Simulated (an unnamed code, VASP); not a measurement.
## One calculation of GaF, two programs

Contents of INCAR:

```
SYSTEM = GaF
PREC     = Accurate       ! precision mode
ENCUT    = 600            ! plane-wave cutoff, eV
EDIFF    = 1E-6           ! SCF threshold, eV
ISMEAR   = -1             ! smearing method
SIGMA    = 0.05           ! smearing width, eV
LREAL    = .FALSE.        ! projectors in reciprocal space
LASPH    = .TRUE.         ! aspherical terms in the spheres
NELM     = 60             ! most SCF steps
ALGO     = Normal         ! electronic algorithm
ISIF     = 3              ! what is computed and relaxed
LWAVE    = .FALSE.        ! write WAVECAR
LCHARG   = .FALSE.        ! write CHGCAR
GGA      = PS             ! functional
IVDW     = 13             ! dispersion correction
IBRION   = 2              ! ionic algorithm
NSW      = 60             ! ionic steps
EDIFFG   = -0.02          ! ionic threshold
```

KPOINTS

```
Automatic mesh
0
G
  9 9 9
  0 0 0
```

File POSCAR:

```
GaF
1.0
    0.0000000000      2.5769602800      2.5769602800
    2.5769602800      0.0000000000      2.5769602800
    2.5769602800      2.5769602800      0.0000000000
Ga F
1 1
Direct
    0.2500000000      0.2500000000      0.2500000000
    0.0000000000      0.0000000000      0.0000000000
```

Contents of input.yaml:

```yaml
crystal:
  lattice:
    - [0.0, 2.57696028, 2.57696028]
    - [2.57696028, 0.0, 2.57696028]
    - [2.57696028, 2.57696028, 0.0]
  atoms:
    - { symbol: Ga, position: [0.25, 0.25, 0.25] }
    - { symbol: F, position: [0.0, 0.0, 0.0] }
hamiltonian:
  xc: pbesol
  pseudopotentials: { kind: paw }
  dispersion: d4
kpoints:
  mp_grid: { grid: [9, 9, 9] }
scf:
  occupations: { method: fermi_dirac, width: 0.05 }
output:
  forces: true
  stress: true
  eigenvalues: true
relax:
  f_tol: 0.01
  max_steps: 40
  cell: { stress_tol: 0.05 }
```

The cell was built by a generator and needn't be a form met in nature.

Alike in both runs: task relaxation of cell and atoms; functional PBEsol; dispersion D4; k mesh 9 × 9 × 9; occupations fermi-dirac, width 0.05 eV; no spin polarisation.

|  | VASP | unnamed code |
| --- | --- | --- |
| version | VASP 6.6.1 | unnamed code |
| potentials or method | VASP PAW PBE potentials, release 64 (Ga_d, F) | unnamed-code PAW |
| plane-wave cutoff (eV) | 600 | 420 |
| valence electrons in the cell | 20 | 20 |

The unnamed code gave:

* gap on the k mesh at the Fermi level, each at its own relaxed structure (eV): 2.05
* relaxed volume (Å³/atom): 21.42
* relaxed cell length with the largest relative difference (Å): 3.928
* energy change over the relaxation (meV/atom): -137

Problem. Which values does VASP return?

Solution. gap on the k mesh at the Fermi level, each at its own relaxed structure (eV): 2.03; relaxed volume (Å³/atom): 21.36; relaxed cell length with the largest relative difference (Å): 3.924; energy change over the relaxation (meV/atom): -136.

Caveats: the volume moved by over 15 %; the PAW data sets were made with another functional, which shifts forces and pressure a little (VASP); an odd mesh through Γ misses points on the zone boundary, where band edges often lie (VASP); odd divisions of the mesh miss points on the zone boundary, where band edges often lie, so the gap on the mesh can be too wide (unnamed code); the plane-wave basis is chosen anew once the cell has moved, so the energies of steps on either side of that aren't comparable (unnamed code); the pressure holds a Pulay correction of +0.3 GPa for the finite cutoff (unnamed code); the PAW data sets come from PBE, with cores solved anew for the run's functional, which leaves a small shift of forces and pressure (unnamed code).

Run times:

|  | VASP | unnamed code |
| --- | --- | --- |
| wall time | not given | 15 s |
| run on | 1 core | 2 threads |
| processor | AMD EPYC 7R13 (Zen 3) | Arm Neoverse V2 |
| launch command | `mpirun -np 1 vasp_std > vasp.out` | `dft run input.yaml --threads 2 --pin off --max-ram 5632MiB --backend cpu --events-out ev --progress --plain --runs-dir out` |

Each time is that of a single run on a shared host, so it is rough. The unnamed code's time covers its whole relaxation, of 11 steps. The unnamed code was a development build. These times show the scale of the cost.
